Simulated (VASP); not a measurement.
## Ge: formation energy of Sn on the Ge site

Aim: the formation energy and local structure of Sn on the Ge site in Ge.

Calculated with VASP 6.6.1; PBEsol; plane waves and PAW (Ge), in the first sound run; inputs show where later runs differ.

Report form: the programs' logs are mostly left out.

## (1) The host crystal

The structure is cubic, space group Fd-3m (No. 227). Conventional cell: a = 5.660 Å, b = 5.660 Å, c = 5.660 Å, α = 90.00°, β = 90.00°, γ = 90.00°. Nearest to Ge lie 4 Ge at 2.45 Å.

As a file:

```
Ge
1.0
     0.00000    2.83000    2.83000
     2.83000    0.00000    2.83000
     2.83000    2.83000    0.00000
Ge
2
Direct
  0.00000 0.00000 0.00000
  0.25000 0.25000 0.25000
```

## (2) The host at zero pressure

First cell and atoms are relaxed at a raised cutoff, so that later runs start from this functional's own cell.

Contents of INCAR:

```
SYSTEM = Ge
PREC = Accurate
ENCUT = 350
EDIFF = 1E-06
NELM = 120
ISMEAR = 0
SIGMA = 0.05
LREAL = .FALSE.
ALGO = Normal
GGA = PS
NBANDS = 10
LORBIT = 11
LWAVE = .FALSE.
LCHARG = .FALSE.
KPAR = 8
LASPH = .TRUE.
IBRION = 2
NSW = 40
ISIF = 3
EDIFFG = -0.02
POTIM = 0.4
```

Contents of POSCAR:

```
Ge
1.0
    0.0000000000      2.8300000000      2.8300000000
    2.8300000000      0.0000000000      2.8300000000
    2.8300000000      2.8300000000      0.0000000000
Ge
2
Direct
    0.0000000000      0.0000000000      0.0000000000
    0.2500000000      0.2500000000      0.2500000000
```

Contents of KPOINTS:

```
Automatic mesh
0
Gamma
6 6 6
0 0 0
```

The projector-augmented-wave data sets are Ge (PBE family, release 64).

Run with:

```console
> mpirun -np 8 vasp_std
```

The job ended after 4 s (8 MPI ranks of AMD EPYC 7R43, shared host; peak memory 0.87 GiB).

The k-mesh is coarse for a metal. The PAW data sets were made with PBE, which is usual practice but a small mismatch for other functionals. The data set Ge keeps the semicore shell frozen, which is cheaper and a little less accurate. The run keeps the 48 symmetry operations of its start, so it cannot find a distortion of lower symmetry.

The steps of the relaxation:

```csv
step,energy less that of the first step (eV),largest force (eV/Å),pressure (GPa),volume (Å³)
1,0.0000,0.0000,1.53,45.33
2,-0.0052,0.0000,-0.10,46.47
```

```
conventional cell, symmetrised  before  after  change
                         a (Å)   5.660  5.707  +0.8 %
                         b (Å)   5.660  5.707  +0.8 %
                         c (Å)   5.660  5.707  +0.8 %
              volume (Å³/atom)   22.67  23.24  +2.5 %
```

Final coordinates:

```cif
data_structure
_symmetry_space_group_name_H-M 'P 1'
_symmetry_Int_Tables_number 1
_cell_length_a 4.0356
_cell_length_b 4.0356
_cell_length_c 4.0356
_cell_angle_alpha 60.000
_cell_angle_beta 60.000
_cell_angle_gamma 60.000
_cell_volume 46.47
loop_
_atom_site_label
_atom_site_type_symbol
_atom_site_fract_x
_atom_site_fract_y
_atom_site_fract_z
_atom_site_occupancy
Ge1 Ge 0.00000 0.00000 0.00000 1
Ge2 Ge 0.25000 0.25000 0.25000 1
```

Numbers from this step:

```
electronic cycles                               : 15
electrons                                       : 8
free energy (TOTEN)                             : -9.750 eV
energy at zero smearing                         : -9.749 eV
Fermi energy                                    : 3.435 eV
labelled metallic, from the levels on this mesh : yes
```

The run ended after 2 ionic steps, 0.005 eV below its first step, once forces and stress met EDIFFG = -0.02.

Semilocal functionals make gaps too small and can close small ones, so a metal at this level may be a semiconductor in fact.

## (3) The perfect supercell

System of this step: Ge. The cell holds 64 atoms: 64 Ge. Its edges and angles: a = 11.414 Å, b = 11.414 Å, c = 11.414 Å, α = 90.0°, β = 90.0°, γ = 90.0°. It derives from Ge.

The same cell, mesh and cutoff without the defect give the energy to subtract and, in a gapped host, the band edges to count from, so that most errors cancel.

Contents of INCAR:

```
SYSTEM = Ge
PREC = Normal
ENCUT = 300
EDIFF = 1E-05
NELM = 120
ISMEAR = 1
SIGMA = 0.2
LREAL = Auto
ALGO = Fast
GGA = PS
NBANDS = 176
LORBIT = 11
LWAVE = .FALSE.
LCHARG = .FALSE.
KPAR = 4
NCORE = 2
LASPH = .TRUE.
```

Contents of POSCAR:

```
Ge
1.0
   11.4143209456      0.0000000000      0.0000000000
    0.0000000000     11.4143209456      0.0000000000
    0.0000000000      0.0000000000     11.4143209456
Ge
64
Direct
    0.5000000000      0.0000000000      0.0000000000
    0.7500000000      0.2500000000      0.0000000000
    0.7500000000      0.0000000000      0.2500000000
    0.0000000000      0.0000000000      0.0000000000
    0.2500000000      0.2500000000      0.0000000000
    0.5000000000      0.5000000000      0.0000000000
    0.7500000000      0.7500000000      0.0000000000
    0.2500000000      0.0000000000      0.2500000000
    0.5000000000      0.2500000000      0.2500000000
    0.7500000000      0.5000000000      0.2500000000
    0.5000000000      0.0000000000      0.5000000000
    0.7500000000      0.2500000000      0.5000000000
    0.7500000000      0.0000000000      0.7500000000
    0.0000000000      0.5000000000      0.0000000000
    0.2500000000      0.7500000000      0.0000000000
    0.0000000000      0.2500000000      0.2500000000
    0.2500000000      0.5000000000      0.2500000000
    0.5000000000      0.7500000000      0.2500000000
    0.0000000000      0.0000000000      0.5000000000
    0.2500000000      0.2500000000      0.5000000000
    0.5000000000      0.5000000000      0.5000000000
    0.7500000000      0.7500000000      0.5000000000
    0.2500000000      0.0000000000      0.7500000000
    0.5000000000      0.2500000000      0.7500000000
    0.7500000000      0.5000000000      0.7500000000
    0.0000000000      0.7500000000      0.2500000000
    0.0000000000      0.5000000000      0.5000000000
    0.2500000000      0.7500000000      0.5000000000
    0.0000000000      0.2500000000      0.7500000000
    0.2500000000      0.5000000000      0.7500000000
    0.5000000000      0.7500000000      0.7500000000
    0.0000000000      0.7500000000      0.7500000000
    0.6250000000      0.1250000000      0.1250000000
    0.8750000000      0.3750000000      0.1250000000
    0.8750000000      0.1250000000      0.3750000000
    0.1250000000      0.1250000000      0.1250000000
    0.3750000000      0.3750000000      0.1250000000
    0.6250000000      0.6250000000      0.1250000000
    0.8750000000      0.8750000000      0.1250000000
    0.3750000000      0.1250000000      0.3750000000
    0.6250000000      0.3750000000      0.3750000000
    0.8750000000      0.6250000000      0.3750000000
    0.6250000000      0.1250000000      0.6250000000
    0.8750000000      0.3750000000      0.6250000000
    0.8750000000      0.1250000000      0.8750000000
    0.1250000000      0.6250000000      0.1250000000
    0.3750000000      0.8750000000      0.1250000000
    0.1250000000      0.3750000000      0.3750000000
    0.3750000000      0.6250000000      0.3750000000
    0.6250000000      0.8750000000      0.3750000000
    0.1250000000      0.1250000000      0.6250000000
    0.3750000000      0.3750000000      0.6250000000
    0.6250000000      0.6250000000      0.6250000000
    0.8750000000      0.8750000000      0.6250000000
    0.3750000000      0.1250000000      0.8750000000
    0.6250000000      0.3750000000      0.8750000000
    0.8750000000      0.6250000000      0.8750000000
    0.1250000000      0.8750000000      0.3750000000
    0.1250000000      0.6250000000      0.6250000000
    0.3750000000      0.8750000000      0.6250000000
    0.1250000000      0.3750000000      0.8750000000
    0.3750000000      0.6250000000      0.8750000000
    0.6250000000      0.8750000000      0.8750000000
    0.1250000000      0.8750000000      0.8750000000
```

Contents of KPOINTS:

```
Automatic mesh
0
Monkhorst-Pack
2 2 2
0 0 0
```

Run with:

```console
> mpirun -np 8 vasp_std
```

It took 42 s on 8 MPI ranks; peak memory 1.9 GiB; 5.3 min of CPU time.

The gap is read on the k-mesh alone, so it is an upper bound where the band edges lie off the mesh. Methfessel-Paxton smearing is not meant for a cell with a gap.

Numbers from this step:

```
electronic cycles                               : 13
electrons                                       : 256
free energy (TOTEN)                             : -313.0429 eV
energy at zero smearing                         : -313.0588 eV
Fermi energy                                    : 3.276 eV
labelled metallic, from the levels on this mesh : no
gap on the k-mesh                               : 0.5057 eV
```

No direct gap is given, since this cell folds other wave vectors onto the zone centre.

The host is treated as a metal, as its relaxation found a gap under 0.3 eV or none, and only the neutral defect is run.

## (4) Reference Sn

This step: PBEsol; plane waves and PAW (Sn) (VASP 6.6.1).

System of this step: Sn. The structure is tetragonal, space group I4_1/amd (No. 141). Conventional cell: a = 5.820 Å, b = 5.820 Å, c = 3.178 Å, α = 90.00°, β = 90.00°, γ = 90.00°. Nearest to Sn lie 6 Sn at 3.02 to 3.18 Å.

The reference for Sn is its crystal, relaxed at the cutoff of the large cell.

Contents of INCAR:

```
SYSTEM = Sn
PREC = Normal
ENCUT = 300
EDIFF = 1E-05
NELM = 120
ISMEAR = 1
SIGMA = 0.1
LREAL = Auto
ALGO = Fast
GGA = PS
NBANDS = 10
LORBIT = 11
LWAVE = .FALSE.
LCHARG = .FALSE.
KPAR = 8
LASPH = .TRUE.
IBRION = 2
NSW = 25
ISIF = 3
EDIFFG = -0.02
POTIM = 0.4
```

Contents of POSCAR:

```
Sn
1.0
   -2.9100000000      2.9100000000      1.5888600000
    2.9100000000     -2.9100000000      1.5888600000
    2.9100000000      2.9100000000     -1.5888600000
Sn
2
Direct
    0.0000000000      0.0000000000      0.0000000000
    0.2500000000      0.7500000000      0.5000000000
```

Contents of KPOINTS:

```
Automatic mesh
0
Gamma
10 10 10
0 0 0
```

The projector-augmented-wave data sets are Sn (PBE family, release 64).

Run with:

```console
> mpirun -np 8 vasp_std
```

Elapsed: 11 s, on 8 MPI ranks; peak memory 0.84 GiB.

The data set Sn keeps the semicore shell frozen, which is cheaper and a little less accurate. The run keeps the 16 symmetry operations of its start, so it cannot find a distortion of lower symmetry.

The steps of the relaxation:

| step | energy less that of the first step (eV) | largest force (eV/Å) | pressure (GPa) | volume (Å³) |
| --- | --- | --- | --- | --- |
| 1 | 0.0000 | 0.0000 | 0.06 | 53.82 |
| 2 | -0.0011 | 0.0000 | -0.06 | 53.88 |
| 3 | -0.0029 | 0.0000 | -0.08 | 54.07 |
| 4 | -0.0029 | 0.0000 | -0.05 | 54.02 |
| 5 | -0.0030 | 0.0000 | -0.06 | 54.04 |

```csv
"conventional cell, symmetrised",before,after,change
a (Å),5.820,5.870,+0.9 %
b (Å),5.820,5.870,+0.9 %
c (Å),3.178,3.137,-1.3 %
volume (Å³/atom),26.91,27.02,+0.4 %
```

Final coordinates:

```xyz
2
Lattice="-2.9348 2.9348 1.5685 2.9348 -2.9348 1.5685 2.9348 2.9348 -1.5685" Properties=species:S:1:pos:R:3 pbc="T T T"
Sn    0.0000    0.0000    0.0000
Sn    2.9348    0.0000    0.7842
```

This step gave:

```yaml
electronic_cycles: 25
electrons: 8
free_energy_toten: -8.490 eV
energy_at_zero_smearing: -8.490 eV
fermi_energy: 5.192 eV
labelled_metallic_from_the_levels_on_this_mesh: yes
```

The run ended after 5 ionic steps, 0.003 eV below its first step, once forces and stress met EDIFFG = -0.02.

Energy at zero smearing: -8.48996 eV.

## (5) The defect cell

This step: PBEsol; plane waves and PAW (Sn, Ge) (VASP 6.6.1).

System of this step: SnGe63. The cell holds 64 atoms: 1 Sn and 63 Ge. Cell: a = 11.414 Å, b = 11.414 Å, c = 11.414 Å, α = 90.0°, β = 90.0°, γ = 90.0°. It derives from Ge. Nearest the centre at fractional (0.500, 0.000, 0.000): Sn1 at 0.00 Å, Ge63 at 2.47 Å, Ge47 at 2.47 Å, Ge33 at 2.47 Å, Ge55 at 2.47 Å, Ge31 at 4.04 Å, Ge18 at 4.04 Å, Ge15 at 4.04 Å.

The host is treated as a metal, since its gap is under 0.3 eV or closed. The run keeps 24 symmetry operations, which cuts the number of k-points but bars distortions that break them. The atoms relax at the host's fixed cell.

Contents of INCAR:

```
SYSTEM = SnGe63
PREC = Normal
ENCUT = 300
EDIFF = 1E-05
NELM = 120
ISMEAR = 1
SIGMA = 0.2
LREAL = Auto
ALGO = Fast
GGA = PS
NBANDS = 176
LORBIT = 11
LWAVE = .FALSE.
LCHARG = .TRUE.
KPAR = 4
NCORE = 2
LASPH = .TRUE.
IBRION = 2
NSW = 50
ISIF = 2
EDIFFG = -0.03
POTIM = 0.4
MAXMIX = 40
ISYM = 2
```

Contents of POSCAR:

```
SnGe63
1.0
   11.4143209456      0.0000000000      0.0000000000
    0.0000000000     11.4143209456      0.0000000000
    0.0000000000      0.0000000000     11.4143209456
Sn Ge
1 63
Direct
    0.5000000000      0.0000000000      0.0000000000
    0.7500000000      0.2500000000      0.0000000000
    0.7500000000      0.0000000000      0.2500000000
    0.0000000000      0.0000000000      0.0000000000
    0.2500000000      0.2500000000      0.0000000000
    0.5000000000      0.5000000000      0.0000000000
    0.7500000000      0.7500000000      0.0000000000
    0.2500000000      0.0000000000      0.2500000000
    0.5000000000      0.2500000000      0.2500000000
    0.7500000000      0.5000000000      0.2500000000
    0.5000000000      0.0000000000      0.5000000000
    0.7500000000      0.2500000000      0.5000000000
    0.7500000000      0.0000000000      0.7500000000
    0.0000000000      0.5000000000      0.0000000000
    0.2500000000      0.7500000000      0.0000000000
    0.0000000000      0.2500000000      0.2500000000
    0.2500000000      0.5000000000      0.2500000000
    0.5000000000      0.7500000000      0.2500000000
    0.0000000000      0.0000000000      0.5000000000
    0.2500000000      0.2500000000      0.5000000000
    0.5000000000      0.5000000000      0.5000000000
    0.7500000000      0.7500000000      0.5000000000
    0.2500000000      0.0000000000      0.7500000000
    0.5000000000      0.2500000000      0.7500000000
    0.7500000000      0.5000000000      0.7500000000
    0.0000000000      0.7500000000      0.2500000000
    0.0000000000      0.5000000000      0.5000000000
    0.2500000000      0.7500000000      0.5000000000
    0.0000000000      0.2500000000      0.7500000000
    0.2500000000      0.5000000000      0.7500000000
    0.5000000000      0.7500000000      0.7500000000
    0.0000000000      0.7500000000      0.7500000000
    0.6250000000      0.1250000000      0.1250000000
    0.8750000000      0.3750000000      0.1250000000
    0.8750000000      0.1250000000      0.3750000000
    0.1250000000      0.1250000000      0.1250000000
    0.3750000000      0.3750000000      0.1250000000
    0.6250000000      0.6250000000      0.1250000000
    0.8750000000      0.8750000000      0.1250000000
    0.3750000000      0.1250000000      0.3750000000
    0.6250000000      0.3750000000      0.3750000000
    0.8750000000      0.6250000000      0.3750000000
    0.6250000000      0.1250000000      0.6250000000
    0.8750000000      0.3750000000      0.6250000000
    0.8750000000      0.1250000000      0.8750000000
    0.1250000000      0.6250000000      0.1250000000
    0.3750000000      0.8750000000      0.1250000000
    0.1250000000      0.3750000000      0.3750000000
    0.3750000000      0.6250000000      0.3750000000
    0.6250000000      0.8750000000      0.3750000000
    0.1250000000      0.1250000000      0.6250000000
    0.3750000000      0.3750000000      0.6250000000
    0.6250000000      0.6250000000      0.6250000000
    0.8750000000      0.8750000000      0.6250000000
    0.3750000000      0.1250000000      0.8750000000
    0.6250000000      0.3750000000      0.8750000000
    0.8750000000      0.6250000000      0.8750000000
    0.1250000000      0.8750000000      0.3750000000
    0.1250000000      0.6250000000      0.6250000000
    0.3750000000      0.8750000000      0.6250000000
    0.1250000000      0.3750000000      0.8750000000
    0.3750000000      0.6250000000      0.8750000000
    0.6250000000      0.8750000000      0.8750000000
    0.1250000000      0.8750000000      0.8750000000
```

Contents of KPOINTS:

```
Automatic mesh
0
Monkhorst-Pack
2 2 2
0 0 0
```

Potentials, in the order of the species: Sn and Ge (PBE family, release 64).

Run with:

```console
> mpirun -np 8 vasp_std
```

Elapsed: 4.2 min, on 8 MPI ranks; peak memory 2.2 GiB; 32 min of CPU time.

The data sets Sn and Ge keep the semicore shell frozen, which is cheaper and a little less accurate. The run keeps the 24 symmetry operations of its start, so it cannot find a distortion of lower symmetry.

Step by step:

```csv
step,energy less that of the first step (eV),largest force (eV/Å)
1,0.0000,1.5240
2,-0.2567,0.6463
3,-0.3215,0.2293
4,-0.3217,0.2353
5,-0.3482,0.1278
6,-0.3591,0.1010
7,-0.3668,0.0422
8,-0.3675,0.0337
9,-0.3675,0.0312
10,-0.3692,0.0170
```

The atoms that moved most (Å):

```
atom      dx      dy      dz  length
Ge55  -0.072   0.072  -0.072   0.125
Ge47  -0.072  -0.072   0.072   0.125
Ge33   0.072   0.072   0.072   0.125
Ge63   0.072  -0.072  -0.072   0.125
 Ge7   0.022  -0.022   0.001   0.031
Ge13   0.022   0.001  -0.022   0.031
Ge31  -0.001  -0.022  -0.022   0.031
Ge15  -0.022  -0.022  -0.001   0.031
```

This step gave:

* electronic cycles: 73
* electrons: 256
* free energy (TOTEN): -312.1354 eV
* energy at zero smearing: -312.1514 eV
* Fermi energy: 3.342 eV
* labelled metallic, from the levels on this mesh: no
* gap on the k-mesh: 0.5052 eV
* least direct gap on the k-mesh: 0.5052 eV

Valence density in the ac plane at fractional y = 0.000, through the centre, with atoms of Sn and Ge within 0.45 Å of it. It is the smooth field of the valence electrons, not physical close to the nuclei.

Values in e/Å³, 13 rows by 16 columns, each cell a mean:
```
0.28 0.28 0.10 0.04 0.03 0.07 0.18 0.20 0.14 0.23 0.10 0.04 0.03 0.07 0.20 0.32
0.14 0.14 0.14 0.15 0.15 0.13 0.13 0.14 0.14 0.13 0.13 0.14 0.15 0.14 0.13 0.14
0.03 0.06 0.21 0.31 0.27 0.27 0.10 0.04 0.03 0.06 0.19 0.32 0.27 0.29 0.10 0.04
0.03 0.06 0.22 0.29 0.20 0.29 0.10 0.03 0.03 0.06 0.20 0.30 0.19 0.30 0.10 0.03
0.11 0.12 0.16 0.21 0.21 0.17 0.13 0.11 0.10 0.12 0.15 0.20 0.22 0.18 0.13 0.11
0.31 0.26 0.11 0.05 0.04 0.08 0.19 0.32 0.31 0.26 0.11 0.05 0.04 0.08 0.19 0.32
0.13 0.30 0.10 0.03 0.02 0.06 0.21 0.26 0.13 0.31 0.10 0.03 0.02 0.06 0.22 0.27
0.28 0.21 0.12 0.08 0.07 0.10 0.16 0.26 0.28 0.21 0.12 0.08 0.07 0.10 0.17 0.26
0.06 0.09 0.18 0.29 0.30 0.22 0.11 0.07 0.06 0.09 0.17 0.28 0.30 0.24 0.12 0.07
0.02 0.06 0.22 0.24 0.12 0.30 0.10 0.03 0.02 0.05 0.21 0.27 0.11 0.31 0.10 0.03
0.05 0.08 0.18 0.31 0.31 0.23 0.10 0.05 0.05 0.08 0.17 0.30 0.31 0.25 0.11 0.06
0.23 0.18 0.12 0.09 0.09 0.10 0.15 0.19 0.20 0.17 0.12 0.09 0.09 0.11 0.15 0.22
0.17 0.30 0.10 0.03 0.02 0.06 0.19 0.13 0.03 0.22 0.10 0.03 0.02 0.06 0.21 0.29
```
Columns run along a (11.4 Å), rows up along c (11.4 Å). Atoms in or near the plane, at fractional coordinates: Sn at (0.50, 0.00), Ge at (0.75, 0.25), Ge at (0.00, 0.00), Ge at (0.25, 0.25), Ge at (0.50, 0.50), Ge at (0.75, 0.75), Ge at (0.00, 0.50), Ge at (0.25, 0.75).

The run ended after 10 ionic steps, 0.369 eV below its first step, once the forces on the free atoms met EDIFFG = -0.03.

The 4 first neighbours (Ge) lie 2.47 Å from the site in the perfect crystal and 2.60 Å on average from the atom on it after the relaxation (+5.0 %).

## (6) Putting the energies together

This step: point defect, PBEsol; plane waves and PAW (VASP 6.6.1).

No new run; the numbers come from the runs before.

This step gave:

- formation energy of the neutral defect: 0.2608 eV

Formation energy:

```csv
formation energy (eV),largest move (Å)
0.2608,0.1246
```

E_f is E(defect cell) less E(perfect cell), corrected for the atoms exchanged with their references.

References, in eV an atom: Sn -4.245 (crystal I4_1/amd) and Ge -4.892 (the host). They were run at the supercell's cutoff and functional, without U, and count both elements from their own phases.

## (7) Summary of results

| Quantity | Value |
| --- | --- |
| formation energy at charge 0 | 0.261 eV |

**Reading.** Sn on the Ge site costs 0.26 eV, with every exchanged atom at the energy of its element. The 4 first neighbours (Ge) lie 2.47 Å from the site in the perfect crystal and 2.60 Å on average from the atom on it after the relaxation (+5.0 %). With metallic smearing the value can move by tenths of an eV with the k mesh. The supercell of 64 atoms is small, so interactions between images remain.

[Lines on the potential files, build, host, timing and source positions are cut from VASP's logs without a mark.]

[Logs are printed without paths, hosts, clocks, repeated set-up lines and the standing remarks that a program may print on its own settings, such as how far it seeks lower states.]

[Hosts, paths, dates, database ids (printed as entryN), source tags and the programs' standing remarks are cut or masked in the printed files.]

[In band tables of VASP the shares of atoms and orbitals are scaled to a sum of 1 inside the atoms' spheres.]

[Runs that stopped without an error message from VASP are left out.]
